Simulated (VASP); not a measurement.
# The low-index faces of Sc, part 4 of 5

How do surface energy, work function and relaxation of Sc depend on the face?

VASP 6.6.1; PBE; plane waves and PAW (Sc_sv).

So far. Step 4 (Surface relaxation, 8 atoms, face Sc(0001)): The run ended after 7 ionic steps, 0.011 eV below its first step, once the forces on the free atoms met EDIFFG = -0.03. Step 5 (Vacuum level and density of states, 8 atoms, face …): The vacuum level lies 3.45 eV above the Fermi level at the upper face; both faces agree, as the slab has next to no dipole.

**6. Relaxing the slab, 12 atoms, face Sc(10-10)**

System of this step: Sc(10-10). The cell holds 12 atoms: 12 Sc. Its edges and angles: a = 3.320 Å, b = 5.159 Å, c = 30.335 Å, α = 90.0°, β = 90.0°, γ = 90.0°. It derives from Sc. 12 layers of hcp Sc, cut at this functional's lattice. Vacuum lies along c.

File INCAR:

```
SYSTEM = Sc
PREC = Normal
ENCUT = 320
EDIFF = 1E-05
NELM = 120
ISMEAR = 1
SIGMA = 0.15
LREAL = .FALSE.
ALGO = Fast
GGA = PE
NBANDS = 81
LASPH = .TRUE.
LORBIT = 11
LWAVE = .FALSE.
LCHARG = .FALSE.
KPAR = 4
IBRION = 2
NSW = 40
ISIF = 2
EDIFFG = -0.03
POTIM = 0.4
MAXMIX = 40
```

File POSCAR:

```
Sc
1.0
    3.3202087953      0.0000000000      0.0000000000
    0.0000000000      5.1588569146      0.0000000000
    0.0000000000      0.0000000000     30.3353875339
Sc
12
Direct
    0.0000000000      0.0000000000      0.2472360000
    0.5000000000      0.0000000000      0.3420225000
    0.5000000000      0.5000000000      0.2788315000
    0.0000000000      0.0000000000      0.4368090000
    0.0000000000      0.5000000000      0.3736180000
    0.5000000000      0.0000000000      0.5315955000
    0.5000000000      0.5000000000      0.4684045000
    0.0000000000      0.0000000000      0.6263820000
    0.0000000000      0.5000000000      0.5631910000
    0.5000000000      0.0000000000      0.7211685000
    0.5000000000      0.5000000000      0.6579775000
    0.0000000000      0.5000000000      0.7527640000
```

File KPOINTS:

```
Automatic mesh
0
Gamma
9 6 1
0 0 0
```

Potentials, in the order of the species: Sc_sv (PBE family, release 64).

Launch:

```bash
mpirun -np 4 vasp_std
```

Output:

```text
[banner, memory and clock lines left out]
running    4 mpi-ranks, on    1 nodes
 distrk:  each k-point on    1 cores,    4 groups
 distr:  one band on    1 cores,    1 groups

 POSCAR found type information on POSCAR Sc
 POSCAR found :  1 types and      12 ions
 LDA part: xc-table for (Slater+PW92), standard interpolation
 POSCAR, INCAR and KPOINTS ok, starting setup
 FFT: planning ... GRIDC
 FFT: planning ... GRID_SOFT
 FFT: planning ... GRID
 WAVECAR not read
 entering main loop
       N       E                     dE             d eps       ncg     rms          rms(c)
DAV:   1     0.239305059522E+04    0.23931E+04   -0.50575E+04  4056   0.108E+03
DAV:   2     0.106516208614E+03   -0.22865E+04   -0.22599E+04  4296   0.679E+02
DAV:   3    -0.728560089310E+02   -0.17937E+03   -0.17237E+03  5400   0.259E+02
DAV:   4    -0.841225038182E+02   -0.11266E+02   -0.10803E+02  5328   0.543E+01
DAV:   5    -0.847670237085E+02   -0.64452E+00   -0.62642E+00  5400   0.117E+01    0.196E+01
RMM:   6    -0.130372881490E+03   -0.45606E+02   -0.16671E+02  4128   0.435E+01    0.185E+01
RMM:   7    -0.756919997600E+02    0.54681E+02   -0.13390E+01  3540   0.289E+01    0.933E+00
RMM:   8    -0.732011274970E+02    0.24909E+01   -0.17484E+01  3868   0.158E+01    0.546E+00
RMM:   9    -0.722797040037E+02    0.92142E+00   -0.41129E+00  3963   0.941E+00    0.228E+00
RMM:  10    -0.723224216609E+02   -0.42718E-01   -0.13219E+00  4039   0.532E+00    0.212E+00
RMM:  11    -0.725034785186E+02   -0.18106E+00   -0.88375E-01  4451   0.314E+00    0.273E+00
RMM:  12    -0.723490234150E+02    0.15446E+00   -0.39963E-01  4593   0.215E+00    0.171E+00
RMM:  13    -0.722902476651E+02    0.58776E-01   -0.17363E-01  4210   0.132E+00    0.390E-01
RMM:  14    -0.723001828657E+02   -0.99352E-02   -0.10813E-01  4645   0.640E-01    0.264E-01
RMM:  15    -0.723184846413E+02   -0.18302E-01   -0.68585E-02  4716   0.491E-01    0.671E-01
RMM:  16    -0.723090014167E+02    0.94832E-02   -0.30427E-02  4661   0.327E-01    0.164E-01
RMM:  17    -0.723108097754E+02   -0.18084E-02   -0.22177E-02  4148   0.178E-01    0.850E-02
RMM:  18    -0.723115544744E+02   -0.74470E-03   -0.83183E-03  3374   0.109E-01    0.359E-02
RMM:  19    -0.723122105940E+02   -0.65612E-03   -0.65660E-03  3353   0.846E-02    0.474E-02
RMM:  20    -0.723125348530E+02   -0.32426E-03   -0.39679E-03  3254   0.661E-02    0.216E-02
RMM:  21    -0.723128933003E+02   -0.35845E-03   -0.28691E-03  3108   0.450E-02    0.136E-02
RMM:  22    -0.723131389564E+02   -0.24566E-03   -0.18168E-03  2953   0.361E-02    0.875E-03
RMM:  23    -0.723133551572E+02   -0.21620E-03   -0.14087E-03  2776   0.302E-02    0.142E-02
RMM:  24    -0.723135086309E+02   -0.15347E-03   -0.88145E-04  2696   0.252E-02    0.322E-03
RMM:  25    -0.723136237039E+02   -0.11507E-03   -0.69435E-04  2528   0.203E-02    0.257E-03
RMM:  26    -0.723136955688E+02   -0.71865E-04   -0.44082E-04  2352   0.173E-02    0.356E-03
RMM:  27    -0.723137409944E+02   -0.45426E-04   -0.34263E-04  2288   0.152E-02    0.192E-03
RMM:  28    -0.723137692011E+02   -0.28207E-04   -0.22537E-04  2164   0.131E-02    0.178E-03
RMM:  29    -0.723137885032E+02   -0.19302E-04   -0.17181E-04  2147   0.123E-02    0.258E-03
RMM:  30    -0.723137994526E+02   -0.10949E-04   -0.11528E-04  1797   0.112E-02    0.107E-03
RMM:  31    -0.723138075271E+02   -0.80744E-05   -0.85913E-05  1718   0.933E-03
   1 F= -.72313808E+02 E0= -.72313097E+02  d E =-.723138E+02
 curvature:   0.00 expect dE= 0.000E+00 dE for cont linesearch  0.000E+00
 trial: gam= 0.00000 g(F)=  0.332E-01 g(S)=  0.000E+00 ort = 0.000E+00 (trialstep = 0.100E+01)
 search vector abs. value=  0.332E-01
 bond charge predicted
       N       E                     dE             d eps       ncg     rms          rms(c)
DAV:   1    -0.723096451175E+02    0.41543E-02   -0.72059E+00  4590   0.298E+01    0.361E-01
RMM:   2    -0.723416394468E+02   -0.31994E-01   -0.35170E-01  4437   0.343E+00    0.276E-01
RMM:   3    -0.723424706613E+02   -0.83121E-03   -0.43626E-02  4578   0.114E+00    0.297E-01
RMM:   4    -0.723439220754E+02   -0.14514E-02   -0.11730E-02  4062   0.592E-01    0.146E-01
RMM:   5    -0.723440638028E+02   -0.14173E-03   -0.29185E-03  4456   0.235E-01    0.723E-02
RMM:   6    -0.723440178947E+02    0.45908E-04   -0.99967E-04  3863   0.141E-01    0.363E-02
RMM:   7    -0.723441588301E+02   -0.14094E-03   -0.47158E-04  3781   0.826E-02    0.472E-02
RMM:   8    -0.723441577585E+02    0.10716E-05   -0.18308E-04  3153   0.648E-02    0.145E-02
RMM:   9    -0.723441653239E+02   -0.75655E-05   -0.99308E-05  2888   0.322E-02
   2 F= -.72344165E+02 E0= -.72343649E+02  d E =-.303578E-01
[... from here on, the cycles between the ionic steps are left out ...]
   3 F= -.72392622E+02 E0= -.72392230E+02  d E =-.788149E-01
   4 F= -.72365958E+02 E0= -.72365349E+02  d E =-.521504E-01
   5 F= -.72403089E+02 E0= -.72402650E+02  d E =-.892818E-01
   6 F= -.72403105E+02 E0= -.72402659E+02  d E =-.892977E-01
   7 F= -.72403168E+02 E0= -.72402725E+02  d E =-.893600E-01
   8 F= -.72405491E+02 E0= -.72405094E+02  d E =-.232350E-02
   9 F= -.72407393E+02 E0= -.72407079E+02  d E =-.422570E-02
  10 F= -.72407452E+02 E0= -.72407148E+02  d E =-.428495E-02
 curvature:  -2.86 expect dE=-0.605E-03 dE for cont linesearch -0.529E-06
 trial: gam= 0.13671 g(F)=  0.212E-03 g(S)=  0.000E+00 ort =-0.172E-04 (trialstep = 0.254E+01)
 search vector abs. value=  0.237E-03
 bond charge predicted
       N       E                     dE             d eps       ncg     rms          rms(c)
DAV:   1    -0.724068254833E+02    0.62104E-03   -0.32169E-01  4134   0.639E+00    0.643E-02
RMM:   2    -0.724077736078E+02   -0.94812E-03   -0.11887E-02  4532   0.571E-01    0.406E-02
RMM:   3    -0.724079318542E+02   -0.15825E-03   -0.11551E-03  4206   0.229E-01    0.420E-02
RMM:   4    -0.724079310168E+02    0.83749E-06   -0.26481E-04  3654   0.979E-02    0.337E-02
RMM:   5    -0.724079532770E+02   -0.22260E-04   -0.11003E-04  3260   0.731E-02    0.190E-02
RMM:   6    -0.724079489197E+02    0.43573E-05   -0.39128E-05  2434   0.415E-02
  11 F= -.72407949E+02 E0= -.72407649E+02  d E =-.496469E-03
 trial-energy change:   -0.000496  1 .order   -0.000451   -0.000531   -0.000372
 step:   8.4769(harm=  8.4769)  dis= 0.01370  next Energy=   -72.408339 (dE=-0.887E-03)
 reached required accuracy - stopping structural energy minimisation
```

Wall time 6.4 min (4 MPI ranks of AMD EPYC 9R45, shared host); peak memory 1.6 GiB; 25 min of CPU time.

OUTCAR, selected parts (step 6):

```text
   k-points           NKPTS =     20   k-points in BZ     NKDIM =     20   number of bands    NBANDS=     81

   ENCUT  =  320.0 eV  23.52 Ry    4.85 a.u.   4.84  7.52 44.25*2*pi/ulx,y,z

   NELECT =     132.0000    total number of electrons

 E-fermi :   0.6616

 k-point     1 :       0.0000    0.0000    0.0000
  band No.  band energies     occupation
    ...
     62       0.2343      2.00042
     63       0.3852      2.02567
     64       0.4463      2.06081
     65       0.5101      2.05233
     66       0.7022      0.56037
     67       0.7766      0.03823
     68       1.0969     -0.00032
     69       1.1347     -0.00008
     70       1.3300     -0.00000
     71       1.5217     -0.00000
    ...

  Total       -1.4409070     -3.0358993     -1.7845821      0.0000000      0.0000000      0.0000000
  in kB       -4.4430184     -9.3611567     -5.5027362      0.0000000      0.0000000      0.0000000
  external PRESSURE =      -6.4356371 kB  Pullay stress =       0.0000000 kB

 POSITION                                       TOTAL-FORCE (eV/Angst)
 -----------------------------------------------------------------------------------
      0.00000      0.00000      7.54626         0.000000      0.000000      0.027109
      1.66010      0.00000     10.28846         0.000000      0.000000      0.009234
      1.66010      2.57943      8.55433         0.000000      0.000000      0.012448
      0.00000      0.00000     13.24381         0.000000      0.000000      0.004557
      0.00000      2.57943     11.30664         0.000000      0.000000      0.023103
      1.66010      0.00000     16.12505         0.000000      0.000000     -0.007202
      1.66010      2.57943     14.21034         0.000000      0.000000      0.007202
      0.00000      0.00000     19.02875         0.000000      0.000000     -0.023103
      0.00000      2.57943     17.09157         0.000000      0.000000     -0.004557
      1.66010      0.00000     21.78106         0.000000      0.000000     -0.012448
      1.66010      2.57943     20.04693         0.000000      0.000000     -0.009234
      0.00000      2.57943     22.78912         0.000000      0.000000     -0.027109
 -----------------------------------------------------------------------------------
    total drift:                                0.000000      0.000000      0.000000

  FREE ENERGIE OF THE ION-ELECTRON SYSTEM (eV)
  ---------------------------------------------------
  free  energy   TOTEN  =       -72.4079489197 eV

  energy  without entropy=      -72.4070498823  energy(sigma->0) =      -72.40764924

[... 1 part as in an earlier step ...]

[... 15 further parts left out ...]
```

CONTCAR:

```
Sc
   1.00000000000000
     3.3202087953000001    0.0000000000000000    0.0000000000000000
     0.0000000000000000    5.1588569146000003    0.0000000000000000
     0.0000000000000000    0.0000000000000000   30.3353875339000005
  Sc
    12
Direct
     0.0000000000000000    0.0000000000000000    0.2487610669032148
     0.5000000000000000    0.0000000000000000    0.3391570329548944
     0.5000000000000000    0.5000000000000000    0.2819917287624639
     0.0000000000000000    0.0000000000000000    0.4365796979117114
     0.0000000000000000    0.5000000000000000    0.3727211168923592
     0.5000000000000000    0.0000000000000000    0.5315589414994216
     0.5000000000000000    0.5000000000000000    0.4684410585005784
     0.0000000000000000    0.0000000000000000    0.6272788831076406
     0.0000000000000000    0.5000000000000000    0.5634203020882887
     0.5000000000000000    0.0000000000000000    0.7180082712375363
     0.5000000000000000    0.5000000000000000    0.6608429670451055
     0.0000000000000000    0.5000000000000000    0.7512389330967852
```

The run keeps the 8 symmetry operations of its start, so it cannot find a distortion of lower symmetry.

Relaxation path:

```csv
step,energy less that of the first step (eV),largest force (eV/Å)
1,0.0000,0.4778
2,-0.0304,0.3782
3,-0.0788,0.1874
4,-0.0522,0.4268
5,-0.0893,0.1077
6,-0.0893,0.0952
7,-0.0894,0.0968
8,-0.0917,0.0605
9,-0.0936,0.0406
10,-0.0936,0.0443
11,-0.0941,0.0271
```

The atoms that moved most (Å):

```
atom     dx     dy      dz  length
Sc10  0.000  0.000  -0.096   0.096
 Sc3  0.000  0.000   0.096   0.096
Sc11  0.000  0.000   0.087   0.087
 Sc2  0.000  0.000  -0.087   0.087
Sc12  0.000  0.000  -0.046   0.046
 Sc1  0.000  0.000   0.046   0.046
 Sc5  0.000  0.000  -0.027   0.027
 Sc8  0.000  0.000   0.027   0.027
```

Final coordinates:

```cif
data_structure
_symmetry_space_group_name_H-M 'P 1'
_symmetry_Int_Tables_number 1
_cell_length_a 3.3202
_cell_length_b 5.1589
_cell_length_c 30.3354
_cell_angle_alpha 90.000
_cell_angle_beta 90.000
_cell_angle_gamma 90.000
_cell_volume 519.60
loop_
_atom_site_label
_atom_site_type_symbol
_atom_site_fract_x
_atom_site_fract_y
_atom_site_fract_z
_atom_site_occupancy
Sc1 Sc 0.00000 0.00000 0.24876 1
Sc2 Sc 0.50000 0.00000 0.33916 1
Sc3 Sc 0.50000 0.50000 0.28199 1
Sc4 Sc 0.00000 0.00000 0.43658 1
Sc5 Sc 0.00000 0.50000 0.37272 1
Sc6 Sc 0.50000 0.00000 0.53156 1
Sc7 Sc 0.50000 0.50000 0.46844 1
Sc8 Sc 0.00000 0.00000 0.62728 1
Sc9 Sc 0.00000 0.50000 0.56342 1
Sc10 Sc 0.50000 0.00000 0.71801 1
Sc11 Sc 0.50000 0.50000 0.66084 1
Sc12 Sc 0.00000 0.50000 0.75124 1
```

This step gave:

* electronic cycles: 111
* electrons: 132
* free energy (TOTEN): -72.4079 eV
* energy at zero smearing: -72.4076 eV
* Fermi energy: 0.6616 eV

The run ended after 11 ionic steps, 0.094 eV below its first step, once the forces on the free atoms met EDIFFG = -0.03.

[end of part 4 of 5]

[Lines on the potential files, build, host, timing and source positions are cut from VASP's logs without a mark.]

[Logs are printed without paths, hosts, clocks, repeated set-up lines and the standing remarks that a program may print on its own settings, such as how far it seeks lower states.]

[Hosts, paths, dates, database ids (printed as entryN), source tags and the programs' standing remarks are cut or masked in the printed files.]

[Runs that stopped without an error message from VASP are left out.]

[In band tables of VASP the shares of atoms and orbitals are scaled to a sum of 1 inside the atoms' spheres.]
